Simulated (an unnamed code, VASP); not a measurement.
# WS2: VASP beside the unnamed code, part 3 of 3

Aim: how closely do two programs agree when they are given the same cell, functional and k mesh? The cell is taken from a series of runs on this material, whose earlier steps may have relaxed, scaled, displaced or heated it; both programs get it as it stands.

VASP 6.6.1 and the unnamed code.

So far: VASP: zone-centre phonons, PBEsol, pair 1; the unnamed code: zone-centre phonons, PBEsol, pair 1; Comparison; VASP: zone-centre phonons, PBEsol, pair 2; the unnamed code: zone-centre phonons, PBEsol, pair 2; Side by side.

## Step 8: VASP: zone-centre phonons, PBEsol, pair 3

Level of this step: PBEsol, no spin polarisation; plane waves and PAW (W, S) (VASP).

Second derivatives magnify differences that forces hide, and they need a tight electronic threshold.

File INCAR:

```
SYSTEM = WS2
PREC = Accurate
ENCUT = 600
EDIFF = 1E-08
NELM = 120
ISMEAR = 0
SIGMA = 0.01
LREAL = .FALSE.
ALGO = Normal
GGA = PS
NBANDS = 15
LASPH = .TRUE.
LORBIT = 11
LWAVE = .FALSE.
LCHARG = .FALSE.
ISIF = 2
IBRION = 8
GGA_COMPAT = .FALSE.
EFERMI = MIDGAP
NELMDL = -8
KPAR = 2
```

File POSCAR:

```
WS2
1.0
    3.2716805735      0.0000000000      0.0000000000
   -1.6358402867      2.7243831631      0.0000000000
    0.0000000000      0.0000000000     30.0000000000
W S
1 2
Direct
    0.3316988488      0.6633976975      0.3333333333
    0.6674839089      0.3349678177      0.3848037445
    0.6674839089      0.3349678177      0.2818629220
```

File KPOINTS:

```
Automatic mesh
0
Gamma
12 12 1
0 0 0
```

The projector-augmented-wave data sets are W and S (PBE family, release 64).

On the command line:

```
$ mpirun -np 2 vasp_std
```

Numbers of over 12 decimals in the logs are rounded to 6 here.

Log:

```text
[... set-up lines as in an earlier step ...]
 entering main loop
       N       E                     dE             d eps       ncg     rms          rms(c)
DAV:   1     0.145682789472E+03    0.14568E+03   -0.60888E+03  1290   0.942E+02
DAV:   2    -0.639280878705E+01   -0.15208E+03   -0.14035E+03  2192   0.165E+02
DAV:   3    -0.262202423398E+02   -0.19827E+02   -0.19674E+02  1815   0.753E+01
DAV:   4    -0.266525171734E+02   -0.43227E+00   -0.42991E+00  1719   0.139E+01
[...]
DAV:  28    -0.252458211101E+02   -0.92291E-07    0.20534E-10  1240   0.704E-05    0.288E-05
DAV:  29    -0.252458211367E+02   -0.26636E-07    0.72608E-10  1359   0.443E-05    0.141E-05
DAV:  30    -0.252458211460E+02   -0.93091E-08    0.81389E-10  1128   0.278E-05
   1 F= -.25245821E+02 E0= -.25245821E+02  d E =0.000000E+00
 Linear response reoptimize wavefunctions to high precision
DAV:   1    -0.252458211479E+02   -0.18679E-08    0.86215E-10  1387   0.123E-05
DAV:   2    -0.252458211480E+02   -0.66393E-10    0.86795E-10  1303   0.435E-06
 Linear response DOF=           6
 Linear response progress:
[...]
RMM:  12    -0.926599080711E-01    0.26816E-07    0.13113E-08  2471   0.514E-05    0.382E-06
RMM:  13    -0.926598835484E-01    0.24523E-07   -0.55427E-08  2346   0.493E-05    0.339E-06
RMM:  14    -0.926598801731E-01    0.33753E-08   -0.69429E-08  2354   0.475E-05    0.114E-06
 first order change of Fermi-energy   0.12659E-01
 force on displaced ion       2 direction 2 :  -0.000 -10.614  -0.672
 Linear response progress:
  Degree of freedom:   6/  6
       N       E                     dE             d eps       ncg     rms          rms(c)
RMM:   1    -0.159196182356E+00   -0.15920E+00    0.17147E-02  3058   0.215E+00
RMM:   2    -0.155774966810E+00    0.34212E-02   -0.32145E-03  2106   0.425E-01    0.345E-01
RMM:   3    -0.155657052686E+00    0.11791E-03   -0.38294E-04  2184   0.124E-01    0.249E-01
RMM:   4    -0.155788901269E+00   -0.13185E-03   -0.25716E-04  2166   0.764E-02    0.441E-02
[...]
RMM:  14    -0.155790480248E+00   -0.13475E-07   -0.12458E-07  2504   0.122E-04    0.586E-05
RMM:  15    -0.155790672030E+00   -0.19178E-06   -0.13544E-07  2603   0.190E-04    0.280E-05
RMM:  16    -0.155790679266E+00   -0.72362E-08   -0.50784E-08  2582   0.797E-05    0.270E-05
 first order change of Fermi-energy   0.31003E+00
 force on displaced ion       2 direction 3 :  -0.000  -0.673 -18.300
 Linear response finished
```

OUTCAR, selected parts (step 8):

```text
  Total       -3.0956215     -0.8841349     -0.1052574     -0.0000000      0.0000000      0.0000000
  in kB      -18.5480432     -5.2974736     -0.6306709     -0.0000000      0.0000000      0.0000000
  external PRESSURE =      -8.1587292 kB  Pullay stress =       0.0000000 kB

 POSITION                                       TOTAL-FORCE (eV/Angst)
 -----------------------------------------------------------------------------------
      0.00000      1.80735     10.00000        -0.000000     -0.002935      0.000000
      1.63584      0.91258     11.54411         0.000000      0.001468     -0.031526
      1.63584      0.91258      8.45589         0.000000      0.001468      0.031526
 -----------------------------------------------------------------------------------
    total drift:                               -0.000000      0.000282      0.000002

[... 1 part as in an earlier step ...]

[... 1 further part left out ...]
```

## Step 9: unnamed code: zone-centre phonons, PBEsol, pair 3

The same cell, functional and mesh now go to the unnamed code, which takes its cutoff from its data sets.

The cell is taken from a series of runs on this material, whose earlier steps may have relaxed, scaled, displaced or heated it; both programs get it as it stands.

File input.yaml:

```yaml
crystal:
  lattice:
    - [3.2716805735, 0.0, 0.0]
    - [-1.6358402867, 2.7243831631, 0.0]
    - [0.0, 0.0, 30.0]
  atoms:
    - { symbol: W, position: [0.3316988488, 0.6633976975, 0.3333333333] }
    - { symbol: S, position: [0.6674839089, 0.3349678177, 0.3848037446] }
    - { symbol: S, position: [0.6674839089, 0.3349678177, 0.2818629221] }
  periodic: [true, true, false]
kpoints:
  mp_grid: { grid: [12, 12, 1] }
hamiltonian:
  xc: pbesol
  pseudopotentials: { kind: paw, paw: { folder: soft_1 }, xc_functional: pbe }
scf:
  occupations: { method: fixed }
output:
  eigenvalues: true
phonons:
  method: dfpt
```

On the command line:

```
$ dft run input.yaml --threads 4 --pin off --max-ram 16384MiB --backend cpu --events-out ev --progress --plain --runs-dir out
```

Log:

```text
[...]
Crystal: 3 atoms, lattice volume = 267.399 Å³
Basis set: ecut = 420 eV, 5265 PW (Γ), exchange–correlation on 48×48×432 points (8 copies of the dense FFT grid, shifted against one another)
Bands: 17, of which v1, the nominal top of the filled ones, is band 13 counted from 1 (12 counted from 0)
Symmetry: 4 space group operations
k-points: 43 of 144 (irreducible under 2 space group operations, time reversal used)
[...]
k-point 2: bands = [... 9 lower, -8.5757, -8.3074, -7.0713, -6.0174, -3.2631, -3.2208, -3.0650, -2.3032]
  k-point 42: bands = [... 9 lower, -9.2227, -9.2104, -7.6509, -6.3127, -3.4939, -2.8524, -2.2702, -0.6923]
[...]
ASR residual: 1.095e-4 → 0.000e0 eV/Å²; symmetrization residual: 8.648e-6 eV/Å²
  ASR residual per site (eV/Å²): 5.05e-5 1.09e-4 1.09e-4
  Γ frequencies (cm⁻¹): 0.00 0.00 0.00 286.71 292.23 341.84 351.17 413.73 428.03
[...]
[key lines of the parts left out:]
SCF converged after 11 iterations
Free energy (F): -12030.010466 eV
Fermi energy:    -5.694508 eV
```

Run time: 38 s. Hardware: 4 threads of Arm Neoverse V2, shared host; peak memory 1 GiB.

## Step 10: Side by side

What differs besides the data sets and the points named for the pairs above, as far as they apply: the data sets hold 26 valence electrons in the unnamed code (on its PAW soft_1 files) and 18 in VASP. Total energies have different zeros and are not compared.

Both answers:

```csv
quantity,unnamed code,VASP,difference
optical mode 1 (cm⁻¹),286.7,288.6,-0.65 %
optical mode 2 (cm⁻¹),292.2,294.0,-0.61 %
optical mode 3 (cm⁻¹),341.8,343.8,-0.57 %
optical mode 4 (cm⁻¹),351.2,353.2,-0.58 %
optical mode 5 (cm⁻¹),413.7,417.6,-0.92 %
optical mode 6 (cm⁻¹),428.0,430.1,-0.48 %
```

Modes are paired by rising frequency, not by their patterns, so a pair may set unlike modes beside each other; they are those without the splitting of longitudinal modes. Where the cell holds vacuum, a pressure given here is an average over it and none of the material.

## Step 11: Results

```
r.m.s. difference of the optical zone-centre modes, each program's sorted by frequency (zone-centre phonons, PBEsol, pair 1) : 2.4 cm⁻¹
difference in optical mode 5 (zone-centre phonons, PBEsol, pair 1)                                                           : -1.0 %
r.m.s. difference of the optical zone-centre modes, each program's sorted by frequency (zone-centre phonons, PBEsol, pair 2) : 2.4 cm⁻¹
difference in optical mode 5 (zone-centre phonons, PBEsol, pair 2)                                                           : -0.9 %
r.m.s. difference of the optical zone-centre modes, each program's sorted by frequency (zone-centre phonons, PBEsol, pair 3) : 2.4 cm⁻¹
difference in optical mode 5 (zone-centre phonons, PBEsol, pair 3)                                                           : -0.9 %
```

What this shows: The r.m.s. difference of the optical zone-centre modes, each program's sorted by frequency is 2.4 cm⁻¹ (zone-centre phonons, PBEsol, pair 1). The data sets hold unlike numbers of valence electrons (26 in the unnamed code and 18 in VASP), so part of the differences may come from the potentials. Among the rows given in per cent, the largest difference of the zone-centre phonons, PBEsol, pair 1 pair is in optical mode 5, -1.0 %. Among the rows given in per cent, the largest difference of the zone-centre phonons, PBEsol, pair 2 pair is in optical mode 5, -0.9 %. Among the rows given in per cent, the largest difference of the zone-centre phonons, PBEsol, pair 3 pair is in optical mode 5, -0.9 %. Such differences can come from data sets, numerical settings and the points named under the comparisons, not from the functional's error against experiment.

[Lines on the potential files, build, host, timing and source positions are cut from VASP's logs without a mark.]

[Logs are printed without paths, hosts, clocks, repeated set-up lines and the standing remarks that a program may print on its own settings, such as how far it seeks lower states.]

[Hosts, paths, dates, database ids (printed as entryN), source tags and the programs' standing remarks are cut or masked in the printed files.]

[VASP runs that did not converge can be left out without a line of their own.]
